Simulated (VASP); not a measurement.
A convergence study with VASP on Rh (fcc): one setting is varied, all else stays as given below, so the limit is that of these other settings.

```yaml
crystal:
  lattice:
    - [0.00000, 1.90000, 1.90000]
    - [1.90000, 0.00000, 1.90000]
    - [1.90000, 1.90000, 0.00000]
  atoms:
    - { symbol: Rh, position: [0.00000, 0.00000, 0.00000] }
```

These are PBEsol GGA, VASP's PBE PAW potentials (set 64) (plane waves; VASP) values and carry that method's errors. The tightest run used: 550 eV cut-off, 26×26×26 Γ-centred mesh, tetrahedra with Blöchl corrections, potentials Rh_pv.

| setting | E (eV/atom) | pressure (GPa) | irreducible k-points |
|---|---|---|---|
| 3×3×3 mesh | -6.8215 | 17.82 | 4 |
| 6×6×6 mesh | -8.0254 | -2.79 | 16 |
| 7×7×7 mesh | -8.1753 | -5.57 | 20 |
| 8×8×8 mesh | -8.0982 | -3.75 | 29 |
| 9×9×9 mesh | -8.1126 | -4.69 | 35 |
| 10×10×10 mesh | -8.1472 | -4.82 | 47 |
| 11×11×11 mesh | -8.1192 | -4.48 | 56 |
| 12×12×12 mesh | -8.1296 | -4.72 | 72 |

Q: These are the cheaper rows. Estimate the results at 26×26×26 mesh, and how far the last row shown lies from them.

A: 
```
quantity        tightest run  last row shown is off by
--------------  ------------  ------------------------
E (eV/atom)          -8.1347                    0.0051
pressure (GPa)         -4.74                      0.02
```

The compound is Rh in the fcc structure. The cell was not relaxed at this level.
